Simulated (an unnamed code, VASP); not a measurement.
## W2N: VASP beside the unnamed code

Wanted: the spread between two codes on one cell, functional and k mesh. Of the first pair: The structure shown is the start of the unnamed-code relaxation below; VASP solves that cell, so the two are compared at the walk's first step.

Main program and level: unnamed code; plane waves, with VASP 6.6.1 beside it; PBE.

## Step 1: Starting point

The cell holds 3 atoms: 1 N and 2 W. Its edges and angles: a = 2.780 Å, b = 2.885 Å, c = 29.624 Å, α = 90.0°, β = 90.0°, γ = 118.8°. Vacuum lies along c.

## Step 2: unnamed code: relaxation, PBE

The unnamed code runs on its PAW soft_1 files.

The two programs are compared at the cell with which this relaxation starts, whose forces are those of its first step.

The input, input.yaml:

```yaml
crystal:
  lattice:
    - [2.7796736243, 0.0, 0.0]
    - [-1.3898368121, 2.5276313714, 0.0]
    - [0.0, 0.0, 29.6237063742]
  atoms:
    - { symbol: "N", position: [0.0, 0.0, 0.3375674831] }
    - { symbol: W, position: [0.3256368641, 0.6512737281, 0.3849607716] }
    - { symbol: W, position: [0.6743631359, 0.3487262719, 0.2901741946] }
  periodic: [true, true, false]
kpoints:
  mp_grid: { grid: [18, 18, 1] }
hamiltonian:
  xc: pbe
  pseudopotentials: { kind: paw, paw: { folder: soft_1 } }
scf:
  occupations: { method: methfessel_paxton, width: 0.2 }
output:
  forces: true
  stress: true
  eigenvalues: true
relax:
  adjacent_minimum: "off"
  f_tol: 0.001
  max_steps: 60
```

On the command line:

```console
$ dft run input.yaml --threads 4 --pin off --max-ram 16384MiB --backend cpu --events-out ev --progress --plain --runs-dir out
```

Numbers of over 12 decimals in the logs are rounded to 6 here.

The program printed:

```text
Warning: output.stress: scf.convergence.dr2_threshold = 1e-9 eV (the default of a walk held to its f_tol) is looser than the 3e-10 eV advised for a printed stress (1e-10 eV for each atom of the cell: 3). What an SCF threshold leaves in a stress goes as its square root, and in the free energy as the threshold itself, and one threshold admits the most on a small cell: [figures from the program's tests cut] Every solve  [...]
Engine: dft, aarch64-unknown-linux-gnu
Pseudopotentials: kind: paw
Pseudopotential: N, paw, valence charge 5, recommended cutoff 420 eV (normal), soft_1/N.paw
Pseudopotential: W, paw, valence charge 14, recommended cutoff 420 eV (normal), soft_1/W.paw
Functional definition: PBE
  parameter kappa = 0.804
  parameter beta = 0.066725
  exchange = pbe_x(kappa = kappa, mu = beta*pi^2/3)
  correlation = pbe_c(beta = beta)
Crystal: 3 atoms, lattice volume = 208.136 Å³
Basis set: ecut = 420 eV, 4091 PW (Γ), exchange–correlation on 40×40×400 points (8 copies of the dense FFT grid, shifted against one another)
Bands: 21, of which v1, the nominal top of the filled ones, is band 17 counted from 1 (16 counted from 0)
Symmetry: 4 space group operations
Space group: C2/m (ITA 12), of the structure as read, at distance tolerance 5.9e-5 Å
k-points: 91 of 324
Non-local potential: N, projectors of the file, l = 0: 2, l = 1: 2, l = 2: 1
Non-local potential: W, projectors of the file, l = 0: 3, l = 1: 2, l = 2: 2, l = 3: 1
PAW form: soft (Blöchl's): semilocal exchange-correlation on the pseudo side does not see the compensation charge
PAW one-centre angular grid: N, 110 points (default); XC on 64 Gauss nodes
PAW one-centre angular grid: W, 590 points (default); XC on 64 Gauss nodes
Initial density: superposition of atomic densities (neutral atoms: chi_scale 0, normalization atom)
Initial wavefunctions: pseudopotential atomic-orbital guess
Functional: x = pbe(κ = 0.804, μ = 0.219515), c = pbe(β = 0.066725)
SCF iter   1: F=—  HF=-21154.745453 eV  |F-HF|=—  |Δ(HF+E_count)|=         —  Δρ=5.34e-2  dr2=8.11e0  ethr=3.10e-3  ⟨swp⟩=11.6  Hψ=15517  notcnv=0
preconditioner: auto → LDOS  [metal: Δε(μ)=0.009 eV  Ē_g=8.169 eV  σ=0.200 eV  W_gap=0.04  n_scr=18 (ndim 8)  ℏωp=10.6 eV  f_vac=0.739  D(μ)=2.08/eV (n_scr^D=12)  β→1.0]
SCF iter   2: F=—  HF=-21153.119250 eV  |F-HF|=—  |Δ(HF+E_count)|=    1.63e0  S|Δr|=    0.00e0  Δρ=2.78e-2  dr2=1.25e0  ethr=3.10e-3  ⟨swp⟩=4.2  Hψ=6291  notcnv=0  defer=16
SCF iter   3: F=—  HF=-21152.866159 eV  |F-HF|=—  |Δ(HF+E_count)|=   2.53e-1  S|Δr|=    0.00e0  Δρ=3.71e-3  dr2=3.05e-2  ethr=3.10e-3  ⟨swp⟩=3.2  Hψ=4833  notcnv=0
SCF iter   4: F=—  HF=-21152.871362 eV  |F-HF|=—  |Δ(HF+E_count)|=   5.20e-3  S|Δr|=    0.00e0  Δρ=1.38e-3  dr2=5.61e-3  ethr=9.24e-5  ⟨swp⟩=3.4  Hψ=4277  notcnv=0
SCF iter   5: F=—  HF=-21152.869993 eV  |F-HF|=—  |Δ(HF+E_count)|=   1.37e-3  S|Δr|=    0.00e0  Δρ=4.53e-4  dr2=2.60e-4  ethr=1.70e-5  ⟨swp⟩=3.7  Hψ=4433  notcnv=0
SCF iter   6: F=—  HF=-21152.870102 eV  |F-HF|=—  |Δ(HF+E_count)|=   1.09e-4  S|Δr|=    0.00e0  Δρ=1.79e-4  dr2=7.75e-5  ethr=7.89e-7  ⟨swp⟩=3.8  Hψ=4787  notcnv=0
SCF iter   7: F=—  HF=-21152.870080 eV  |F-HF|=—  |Δ(HF+E_count)|=   2.15e-5  S|Δr|=    0.00e0  Δρ=6.72e-5  dr2=8.78e-6  ethr=2.35e-7  ⟨swp⟩=3.9  Hψ=4048  notcnv=0
SCF iter   8: F=—  HF=-21152.870081 eV  |F-HF|=—  |Δ(HF+E_count)|=   5.60e-7  S|Δr|=    0.00e0  Δρ=1.14e-5  dr2=6.60e-7  ethr=2.66e-8  ⟨swp⟩=3.5  Hψ=4184  notcnv=0
SCF iter   9: F=-21152.870081 eV  HF=-21152.870081 eV  |F-HF|=6.05e-9  |Δ(HF+E_count)|=   1.50e-8  S|Δr|=    0.00e0  Δρ=3.95e-6  dr2=2.63e-8  ethr=3.03e-10  ⟨swp⟩=15.0  Hψ=14407  notcnv=0
SCF 1 converged in 9 iterations: F = -21152.870081 eV  dr2 = 2.63e-8
  greatest PAW one-centre occupation: 0.999 electrons in one spin orbital (limit 2), on the W atom at site 2 (counted from 0), in its partial waves of l = 0
relax step   1: F+E_penalty+E_count = -21152.87008100 eV  Δ(F+E_penalty+E_count) = +0.000e0 eV  max|allowed force component| = 1.736e-1 eV/Å  Δτ_max = 0.0000 Å  (9 SCF iters, dr2 threshold 1.00e-7 eV, accepted)
[...]
relax step   2: F+E_penalty+E_count = -21152.87273438 eV  Δ(F+E_penalty+E_count) = -2.653e-3 eV  max|allowed force component| = 3.735e-2 eV/Å  Δτ_max = 0.0121 Å  (4 SCF iters, dr2 threshold 1.88e-6 eV, accepted)
[...]
relax step   3: F+E_penalty+E_count = -21152.87310576 eV  Δ(F+E_penalty+E_count) = -3.714e-4 eV  max|allowed force component| = 1.989e-2 eV/Å  Δτ_max = 0.0061 Å  (5 SCF iters, dr2 threshold 8.72e-8 eV, accepted)
[...]
relax step   4: F+E_penalty+E_count = -21152.87321009 eV  Δ(F+E_penalty+E_count) = -1.043e-4 eV  max|allowed force component| = 3.030e-3 eV/Å  Δτ_max = 0.0052 Å  (4 SCF iters, dr2 threshold 2.47e-8 eV, accepted)
[...]
relax step   5: F+E_penalty+E_count = -21152.87321079 eV  Δ(F+E_penalty+E_count) = -6.986e-7 eV  max|allowed force component| = 1.538e-4 eV/Å  Δτ_max = 0.0002 Å  (4 SCF iters, accepted)
SCF converged after 4 iterations
Stability not checked: this state was not tested for a lower state beside it, because cold or Methfessel-Paxton smearing, or corrected tetrahedra, fill the levels in a way that the test cannot read (fill_not_monotonic; see scf.lower_state_search)
Free energy (F): -21152.873211 eV
Harris-Foulkes:  -21152.873211 eV  (|F-HF|=2.67e-9)
Internal energy: -21152.875052 eV  (E = F + TS)
E sigma→0 (E₀):  -21152.873671 eV
Entropy (-TS):   0.001841 eV (0.614 meV/atom)
Fermi energy:    -5.188712 eV
Step filling:    the computed levels leave a gap of 0.0489 eV = 0.2 smearing widths at the electron count; against every level under it full and every level over it empty, smearing changes F+E_penalty+E_count by +1.557 meV and its σ→0 estimate by +1.097 meV
--- Per-component energies (eV) ---
  E_band       = -1034.464215
  E_kinetic    = 967.187960
  E_local      = -83165.049719  (includes V_loc(G=0)·N_el)
  E_nonlocal   = -15.317740
  E_hartree    = 41027.718071
  E_xc         = -590.832916
  E_vxc        = -532.799130  (∫ρ·V_xc dr)
  E_paw        = -17283.077294  (= ΣΔE_a)
  E_vpaw       = -343.923090  (= ΣTr[D̂ρ^β])
  E_aug_tail   = 0.001127  (compensation charges beyond the density's cutoff)
  E_ewald      = 37906.495459
  E_smearing   = 0.001841  (= −TS)
  E_closure    = 0.000000  (closes the sum)
  Σ components = -21152.873211   (vs F -21152.873211, Δ=0.00e0)
--- Forces (eV/Å), atoms counted from 1 ---
  atom   1  N     -0.00000000     0.00000000     0.00000000
  atom   2  W     -0.00000000    -0.00003812     0.00015376
  atom   3  W      0.00000000     0.00003812    -0.00015376
  max |Σ_I F_I| component: 3.16e-30 eV/Å
--- 2D stress c σ (N/m, compression-positive) ---
       -4.316062      -0.000000      -0.000000
       -0.000000      -7.157123      -0.000000
        0.000000       0.000000       0.000000
  P = ½ c Tr σ = -5.7366 N/m
--- Band table (eV; the first three rows and the last of 91) ---
  k-point 0: bands = [... 13 lower, -6.9726, -6.6884, -6.5211, -5.9458, -5.8162, -4.9973, -4.1920, -4.0421]
  k-point 1: bands = [... 13 lower, -7.1628, -6.6862, -6.5857, -5.8325, -5.7179, -5.1804, -4.2708, -3.8129]
  k-point 2: bands = [... 13 lower, -7.6272, -6.8687, -6.4806, -5.6550, -5.4278, -5.3466, -4.4043, -3.4549]
  k-point 90: bands = [... 13 lower, -7.3597, -7.0161, -6.4572, -4.9071, -4.0118, -3.5763, -2.2131, -2.0069]
--- Relaxed structure (5 steps of the walk, 5 accepted, 0 SCFs on fresh bases) ---
  F+E_penalty+E_count = -21152.87321079 eV   max|allowed force component| = 1.538e-4 eV/Å
  cell:  # Å, volume = 208.1359 Å³
    - [2.7796736243, -2.7492832411184464e-11, 0.0]
    - [-1.389836812125, 2.527631, 0.0]
    - [0.0, 0.0, 29.6237063742]
  atoms:
    - { symbol: N, position: [0, 0, 0.337567] }
    - { symbol: W, position: [0.322795, 0.645590, 0.384481] }
    - { symbol: W, position: [0.677205, 0.354410, 0.290654] }
```

It took 32 s on 4 threads of Arm Neoverse V1, shared host; peak memory 0.62 GiB.

## Step 3: VASP: single point, PBE, start cell, pair 1

The same cell, functional, mesh and smearing now go to VASP, with its own data sets.

Lines of VASP's logs that name or quote its potential files are left out.

The input, INCAR:

```
SYSTEM = W2N
PREC = Accurate
ENCUT = 520
EDIFF = 1E-06
NELM = 120
ISMEAR = 1
SIGMA = 0.2
LREAL = .FALSE.
ALGO = Normal
GGA = PE
NBANDS = 14
LASPH = .TRUE.
LORBIT = 11
LWAVE = .FALSE.
LCHARG = .FALSE.
ISIF = 2
LDIPOL = .TRUE.
IDIPOL = 3
DIPOL = 0.5 0.5 0.338
LVHAR = .TRUE.
GGA_COMPAT = .FALSE.
NELMDL = -8
KPAR = 2
```

The input, POSCAR:

```
W2N
1.0
    2.7796736243      0.0000000000      0.0000000000
   -1.3898368121      2.5276313714      0.0000000000
    0.0000000000      0.0000000000     29.6237063742
N W
1 2
Direct
    0.0000000000      0.0000000000      0.3375674831
    0.3256369193      0.6512738386      0.3849607763
    0.6743630807      0.3487261614      0.2901741900
```

The input, KPOINTS:

```
Automatic mesh
0
Gamma
18 18 1
0 0 0
```

The projector-augmented-wave data sets are N and W (PBE family, release 64).

On the command line:

```console
$ mpirun -np 2 vasp_std
```

The program printed:

```text
[banner, memory and clock lines left out]
running    2 mpi-ranks, on    1 nodes
 distrk:  each k-point on    1 cores,    2 groups
 distr:  one band on    1 cores,    1 groups

 POSCAR found type information on POSCAR N W
 POSCAR found :  2 types and       3 ions
 LDA part: xc-table for (Slater+PW92), standard interpolation
 POSCAR, INCAR and KPOINTS ok, starting setup
 FFT: planning ... GRIDC
 FFT: planning ... GRID_SOFT
 FFT: planning ... GRID
 WAVECAR not read
 entering main loop
       N       E                     dE             d eps       ncg     rms          rms(c)
DAV:   1     0.116886983051E+03    0.11689E+03   -0.54654E+03  2548   0.849E+02
DAV:   2    -0.183990439088E+02   -0.13529E+03   -0.12856E+03  4510   0.184E+02
DAV:   3    -0.345450169936E+02   -0.16146E+02   -0.15703E+02  3598   0.788E+01
DAV:   4    -0.350960422678E+02   -0.55103E+00   -0.54108E+00  3604   0.169E+01
DAV:   5    -0.351129930410E+02   -0.16951E-01   -0.16912E-01  3728   0.244E+00
DAV:   6    -0.351136503164E+02   -0.65728E-03   -0.65705E-03  3906   0.390E-01
DAV:   7    -0.351136581416E+02   -0.78253E-05   -0.78250E-05  3716   0.391E-02
DAV:   8    -0.351136583356E+02   -0.19401E-06   -0.19365E-06  3152   0.462E-03    0.318E+01
DAV:   9    -0.318652900021E+02    0.32484E+01   -0.15858E+01  3568   0.271E+01    0.127E+01
DAV:  10    -0.314924852785E+02    0.37280E+00   -0.27305E+00  3292   0.129E+01    0.702E+00
DAV:  11    -0.313925710009E+02    0.99914E-01   -0.51605E-01  3544   0.595E+00    0.110E+00
DAV:  12    -0.313839012054E+02    0.86698E-02   -0.50439E-02  3258   0.164E+00    0.553E-01
DAV:  13    -0.313831000701E+02    0.80114E-03   -0.51774E-03  3520   0.500E-01    0.841E-02
DAV:  14    -0.313829979824E+02    0.10209E-03   -0.33653E-04  3350   0.152E-01    0.337E-02
[...]
DAV:  18    -0.313830346376E+02   -0.55486E-04   -0.92219E-06  3136   0.115E-02    0.257E-03
DAV:  19    -0.313830513024E+02   -0.16665E-04   -0.11677E-06  2306   0.521E-03    0.167E-03
DAV:  20    -0.313830683526E+02   -0.17050E-04   -0.12140E-06  2252   0.368E-03    0.753E-04
DAV:  21    -0.313830763754E+02   -0.80227E-05   -0.23432E-07  1832   0.215E-03    0.125E-03
DAV:  22    -0.313830795172E+02   -0.31419E-05   -0.11509E-07  1712   0.116E-03    0.428E-04
DAV:  23    -0.313830818110E+02   -0.22938E-05   -0.95951E-08  1652   0.118E-03    0.682E-04
DAV:  24    -0.313830844145E+02   -0.26034E-05   -0.87900E-08  1568   0.978E-04    0.571E-04
DAV:  25    -0.313830848057E+02   -0.39127E-06   -0.13516E-08  1400   0.398E-04
   1 F= -.31383085E+02 E0= -.31383745E+02  d E =0.198112E-02
```

OUTCAR, selected parts (step 3):

```text
ion  position               nearest neighbor table
   1  0.000  0.000  0.338-   3 2.16   3 2.16   2 2.16   2 2.16   3 2.16   2 2.16
   2  0.326  0.651  0.385-   1 2.16   1 2.16   1 2.16   3 3.23   3 3.23   3 3.32
   3  0.674  0.349  0.290-   1 2.16   1 2.16   1 2.16   2 3.23   2 3.23   2 3.32

  LATTYP: Found a base centered orthorhombic cell.
 ALAT       =     2.7796736243
 B/A-ratio  =     1.8186533479
 C/A-ratio  =    10.6572606637

 Subroutine GETGRP returns: Found  4 space group operations
 (whereof  2 operations were pure point group operations)

The static configuration has the point symmetry C_1h.
 The point group associated with its full space group is C_2h.

 Found     91 irreducible k-points:

   k-points           NKPTS =     91   k-points in BZ     NKDIM =     91   number of bands    NBANDS=     14

   dimension x,y,z NGX =    24 NGY =   24 NGZ =  224
   dimension x,y,z NGXF=    48 NGYF=   48 NGZF=  448

   ENCUT  =  520.0 eV  38.22 Ry    6.18 a.u.   5.17  5.36 55.08*2*pi/ulx,y,z

   NELECT =      17.0000    total number of electrons

 k-points in reciprocal lattice and weights: Automatic mesh
   0.00000000  0.00000000  0.00000000       0.003
   0.05555556  0.00000000  0.00000000       0.012
   0.11111111  0.00000000  0.00000000       0.012
   0.16666667  0.00000000  0.00000000       0.012
   0.22222222  0.00000000  0.00000000       0.012
   0.27777778  0.00000000  0.00000000       0.012
   0.33333333  0.00000000  0.00000000       0.012
   0.38888889  0.00000000  0.00000000       0.012
   0.44444444  0.00000000  0.00000000       0.012
[...]
0.11111111  0.44444444  0.00000000       0.006
   0.00000000  0.50000000  0.00000000       0.003

 dipolmoment           0.000000      0.000000      0.000001 electrons x Angstroem

 average (electrostatic) potential at core
       1 -73.5795       2 -49.2079       3 -49.2079

 E-fermi :  -2.6907

 k-point     1 :       0.0000    0.0000    0.0000
  band No.  band energies     occupation
    ...
      6      -4.3803      2.00000
      7      -4.1597      2.00000
      8      -3.9472      2.00000
      9      -3.4636      2.00000
     10      -3.2834      2.00023
     11      -2.4786     -0.06061
     12      -1.7048     -0.00000
     13      -1.6094     -0.00000
     14      -1.4524     -0.00000

 k-point     2 :       0.0556    0.0000    0.0000
  band No.  band energies     occupation
    ...
      6      -4.3904      2.00000
      7      -4.1370      2.00000
      8      -4.0171      2.00000
      9      -3.7041      2.00000
     10      -3.0732      2.02099
     11      -2.4894     -0.05152
     12      -1.9115     -0.00000
     13      -1.4703     -0.00000
     14      -1.1474     -0.00000

 k-point     3 :       0.1111    0.0000    0.0000
  band No.  band energies     occupation
    ...
      6      -4.7867      2.00000
      7      -4.2688      2.00000
      8      -3.8582      2.00000
      9      -3.5823      2.00000
     10      -2.9479      2.06985
     11      -2.4580     -0.06965
     12      -2.1635     -0.00124
     13      -1.3121     -0.00000
     14      -0.5187     -0.00000

  Total       -2.7137758     -4.1982397     -0.6349799     -0.0000000     -0.1216835     -0.0000000
  in kB      -20.8899602    -32.3169876     -4.8879148     -0.0000000     -0.9366892     -0.0000000
  external PRESSURE =     -19.3649542 kB  Pullay stress =       0.0000000 kB

  energy-cutoff  :      520.00
  volume of cell :      208.14
      direct lattice vectors                 reciprocal lattice vectors
     2.779673624  0.000000000  0.000000000     0.359754466  0.197813655  0.000000000
    -1.389836812  2.527631371  0.000000000     0.000000000  0.395627310  0.000000000
     0.000000000  0.000000000 29.623706374     0.000000000  0.000000000  0.033756748

 POSITION                                       TOTAL-FORCE (eV/Angst)
 -----------------------------------------------------------------------------------
      0.00000      0.00000     10.00000         0.000000      0.000000      0.000000
      0.00000      1.64618     11.40397        -0.000000     -0.043356     -0.215297
      1.38984      0.88145      8.59604         0.000000      0.043356      0.215297
 -----------------------------------------------------------------------------------
    total drift:                               -0.000000      0.000000      0.000013

  FREE ENERGIE OF THE ION-ELECTRON SYSTEM (eV)
  ---------------------------------------------------
  free  energy   TOTEN  =       -31.3830848057 eV

  energy  without entropy=      -31.3850659243  energy(sigma->0) =      -31.38374518

 vacuum level on the upper side and lower side of the slab         2.531         2.531

 total charge
# of ion       s       p       d       tot
------------------------------------------
    1        1.237   2.506   0.000   3.743
    2        0.586   0.639   4.048   5.273
    3        0.586   0.639   4.048   5.273
--------------------------------------------------
tot          2.410   3.784   8.097  14.290

[... 3 further parts left out ...]
```

This run has no spin polarisation, so a moment on W, if there is one, isn't seen. Its electron count is odd, so without a moment it is a metal by construction. The data set W keeps the semicore shell frozen, which is cheaper and a little less accurate.

## Step 4: Comparison

Known differences besides the potentials themselves: the unnamed code cuts the interaction across the vacuum, VASP repeats the sheet with a dipole correction (LDIPOL); the data sets hold 33 valence electrons in the unnamed code (on its PAW soft_1 files) and 17 in VASP; the cutoff is 420 eV in the unnamed code and 520 eV in VASP. Total energies have different zeros and are not compared.

Forces (eV/Å; atoms numbered as in POSCAR):

```csv
atom,"unnamed code x, y, z","VASP x, y, z"
N1,"0.000, 0.000, 0.000","0.000, 0.000, 0.000"
W2,"0.000, -0.042, -0.174","0.000, -0.043, -0.215"
W3,"0.000, 0.042, 0.174","0.000, 0.043, 0.215"
```

The forces differ by 20 meV/Å r.m.s., which is 19.0 % of the r.m.s. force of 0.104 eV/Å (both taken over all components). Where the cell holds vacuum, a pressure given here is an average over it and none of the material.

## Step 5: Other set-ups

Further runs change the set-up of one program: the unnamed code's method, potentials or start, or VASP's data sets, cutoff or form of LDA. The table gives that difference for each run.

```csv
run,r.m.s. force difference (meV/Å)
as above,20
VASP with the data sets N and W_sv,41
```

## Step 6: unnamed code: relaxation, PBE

This run makes the geometry at which the two programs are then compared.

The structure compared here is the end of the unnamed-code relaxation.

This is the run of step 2 again, met here at its other cell.

[end of part 1 of 2]

[Lines on the potential files, build, host, timing and source positions are cut from VASP's logs without a mark.]

[Logs are printed without paths, hosts, clocks, repeated set-up lines and the standing remarks that a program may print on its own settings, such as how far it seeks lower states.]

[Hosts, paths, dates, database ids (printed as entryN), source tags and the programs' standing remarks are cut or masked in the printed files.]

[VASP runs that did not converge can be left out without a line of their own.]
